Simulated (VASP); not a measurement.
The input files of a VASP run:

### INCAR
```
SYSTEM = PbI2
PREC = Accurate
ENCUT = 400
EDIFF = 1E-6
NELM = 100
ALGO = Normal
LREAL = .FALSE.
LASPH = .TRUE.
ISMEAR = 0
SIGMA = 0.05
GGA = PE
LMAXMIX = 4
LWAVE = .FALSE.
LCHARG = .FALSE.
ISIF = 2
ISPIN = 2
MAGMOM = 1.0 1.0 1.0 1.0
```

**KPOINTS**
```
Automatic mesh
0
Gamma
4 4 3
0 0 0
```

### POSCAR
```
PbI2
1
    2.2800000000    -3.9490760000     0.0000000000
    2.2800000000     3.9490760000     0.0000000000
    0.0000000000     0.0000000000     6.9800000000
Pb I
1 2
Direct
  0.0000000000   0.0000000000   0.0000000000
  0.3333330000   0.6666670000   0.2680000000
  0.6666670000   0.3333330000   0.7320000000
```

POTCAR, in this order: Pb_d I (PBE.64 set). Program: vasp_std.

One choice in this input is risky. Which, and does it do harm here?

The risk: MAGMOM holds more values than there are atoms. Here it does no harm: the run (PBE GGA, plane waves, VASP's PBE PAW potentials (set 64)) converges to the same energy and pressure as with the safe setting.
File OSZICAR:
```
       N       E                     dE             d eps       ncg     rms          rms(c)
DAV:   1     0.214273086457E+03    0.21427E+03   -0.98558E+03   720   0.984E+02
DAV:   2     0.962457591255E+01   -0.20465E+03   -0.19834E+03   876   0.279E+02
DAV:   3    -0.770933781243E+01   -0.17334E+02   -0.17189E+02   896   0.908E+01
DAV:   4    -0.830103274189E+01   -0.59169E+00   -0.59123E+00   988   0.216E+01
DAV:   5    -0.831254180992E+01   -0.11509E-01   -0.11509E-01   940   0.242E+00    0.646E+00
DAV:   6    -0.844402015139E+01   -0.13148E+00   -0.80921E-01   876   0.514E+00    0.319E+00
DAV:   7    -0.853776531361E+01   -0.93745E-01   -0.16478E-01   824   0.248E+00    0.199E+00
DAV:   8    -0.855161219291E+01   -0.13847E-01   -0.33018E-02   836   0.951E-01    0.106E+00
DAV:   9    -0.855317188555E+01   -0.15597E-02   -0.44345E-03   860   0.527E-01    0.349E-01
DAV:  10    -0.855462601113E+01   -0.14541E-02   -0.16334E-03   800   0.296E-01    0.906E-02
DAV:  11    -0.855478019401E+01   -0.15418E-03   -0.16476E-04   852   0.883E-02    0.356E-02
DAV:  12    -0.855481790739E+01   -0.37713E-04   -0.28663E-05   820   0.368E-02    0.225E-02
DAV:  13    -0.855483834706E+01   -0.20440E-04   -0.17069E-05   816   0.257E-02    0.941E-03
DAV:  14    -0.855484242548E+01   -0.40784E-05   -0.60303E-06   832   0.176E-02    0.291E-03
DAV:  15    -0.855484258834E+01   -0.16286E-06   -0.31839E-07   552   0.527E-03
   1 F= -.85548426E+01 E0= -.85548426E+01  d E =-.493232E-13  mag=     0.0000
```

The compound is PbI2 in the 1T layered structure. The cell was not relaxed at this level.
